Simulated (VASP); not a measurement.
Computed with PBEsol GGA, VASP's PBE PAW potentials (set 64) (plane waves; VASP). Each cell was relaxed at this level.

Without a dispersion term in the relaxation, distances and binding between the weakly bound layers, chains or molecules are unreliable, and so is what depends on them.

Problem. Which of these has an unstable (imaginary) mode at Γ?
A) Ag2S, Cmce (64)
B) NaCl, Fm-3m (225)
C) HfS2, P-3m1 (164)
D) BN, P6_3/mmc (194)

Solution. A, Ag2S, Cmce (64). Its optical Γ-point modes are 104i, 16, 35, 37, 69, 77, 81, 95, 111, 116, 116, 125, 177, 196, 235 cm⁻¹. This Cmce cell isn't the stable phase of Ag2S at room temperature, which is monoclinic (acanthite), so the unstable mode belongs to this structure and not to Ag2S in general.
